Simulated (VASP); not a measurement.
Calculation: rev-vdW-DF2, VASP's PBE PAW potentials (set 64) (plane waves; VASP 6.6.1).

VASP input:

INCAR:
```
SYSTEM = NbN
PREC = Accurate; ENCUT = 520; LREAL = .FALSE.
LASPH = .TRUE.; ICHARG = 11
EDIFF = 1E-7; NELM = 100; ALGO = Normal
LMAXMIX = 4
ISMEAR = 0; SIGMA = 0.05
GGA = MK; LUSE_VDW = .TRUE.; AGGAC = 0.0
PARAM1 = 0.1234568; PARAM2 = 0.7114; ZAB_VDW = -1.8867
LWAVE = .FALSE.; LCHARG = .FALSE.; LORBIT = 11
```

POSCAR:
```
NbN
2.2021190
  0.0000000000   1.0000000994   1.0000000994
  1.0000000994   0.0000000000   1.0000000994
  1.0000000994   1.0000000994   0.0000000000
Nb N
1 1
Cart
  0.0000000000   0.0000000000   0.0000000000
  1.0000000994   1.0000000994   1.0000000994
```

### KPOINTS
```
k-points along high-symmetry lines
15
Line-mode
Reciprocal
  0.000000   0.000000   0.000000 ! GAMMA
  0.500000   0.000000   0.500000 ! X

  0.500000   0.000000   0.500000 ! X
  0.625000   0.250000   0.625000 ! U

  0.375000   0.375000   0.750000 ! K
  0.000000   0.000000   0.000000 ! GAMMA

  0.000000   0.000000   0.000000 ! GAMMA
  0.500000   0.500000   0.500000 ! L

  0.500000   0.500000   0.500000 ! L
  0.500000   0.250000   0.750000 ! W

  0.500000   0.250000   0.750000 ! W
  0.500000   0.000000   0.500000 ! X
```

POTCAR, in this order: Nb_sv N (PBE.64 set). Program: vasp_std. Read from the step before: CHGCAR.

The resulting files:

**OSZICAR**
```
       N       E                     dE             d eps       ncg     rms          rms(c)
DAV:   1     0.173109397446E+03    0.17311E+03   -0.10584E+04  2340   0.146E+03
DAV:   2    -0.608735332012E+01   -0.17920E+03   -0.17294E+03  2700   0.498E+02
DAV:   3    -0.150454020485E+02   -0.89580E+01   -0.85647E+01  3417   0.933E+01
DAV:   4    -0.155437966687E+02   -0.49839E+00   -0.49226E+00  3273   0.207E+01
DAV:   5    -0.155660503123E+02   -0.22254E-01   -0.22239E-01  3713   0.347E+00
DAV:   6    -0.155663949657E+02   -0.34465E-03   -0.34465E-03  3274   0.389E-01
DAV:   7    -0.155664000072E+02   -0.50415E-05   -0.50418E-05  3373   0.401E-02
DAV:   8    -0.155664000994E+02   -0.92242E-07   -0.92036E-07  2585   0.550E-03
   1 F= -.15566400E+02 E0= -.15565979E+02  d E =-.843155E-03
```

OUTCAR:
```
 val. band max:       13.0142670098   @ k =   0.2143   0.2143   0.2143

 cond. band min:      13.0413993662   @ k =   0.1339   0.1339   0.2679



 k-point     1 :       0.0000    0.0000    0.0000
  band No.  band energies     occupation
      1     -42.5969      2.00000
      2     -18.2748      2.00000
      3     -18.2748      2.00000
      4     -18.2748      2.00000
      5      -3.7118      2.00000
      6      10.4726      2.00000
      7      10.4726      2.00000
      8      10.4726      2.00000
      9      11.7885      2.00000
     10      11.7885      2.00000
     11      11.7885      2.00000
     12      13.6579      0.00000
     13      13.6579      0.00000

 k-point     2 :       0.0357    0.0000    0.0357
  band No.  band energies     occupation
      1     -42.5948      2.00000
      2     -18.2882      2.00000
      3     -18.2790      2.00000
      4     -18.2790      2.00000
      5      -3.6750      2.00000
      6      10.1373      2.00000
      7      10.3623      2.00000
      8      10.3623      2.00000
      9      11.7328      2.00000
     10      11.9581      2.00000
     11      11.9581      2.00000
     12      13.6761      0.00000
     13      13.9765      0.00000

 k-point     3 :       0.0714    0.0000    0.0714
  band No.  band energies     occupation
      1     -42.5884      2.00000
      2     -18.3271      2.00000
      3     -18.2913      2.00000
      4     -18.2913      2.00000
      5      -3.5690      2.00000
      6       9.4097      2.00000
      7      10.1356      2.00000
      8      10.1356      2.00000
      9      11.5732      2.00000
     10      12.3598      2.00000
     11      12.3598      2.00000
     12      13.7301      0.00000
     13      14.6263      0.00000

 k-point     4 :       0.1071    0.0000    0.1071
  band No.  band energies     occupation
      1     -42.5781      2.00000
      2     -18.3883      2.00000
      3     -18.3112      2.00000
      4     -18.3112      2.00000
...
```

The density is held fixed in this step, so its total energy and stress have no physical meaning.

The compound is NbN in the rock salt structure, the cubic δ form, which competes with hexagonal ones. It was relaxed first.
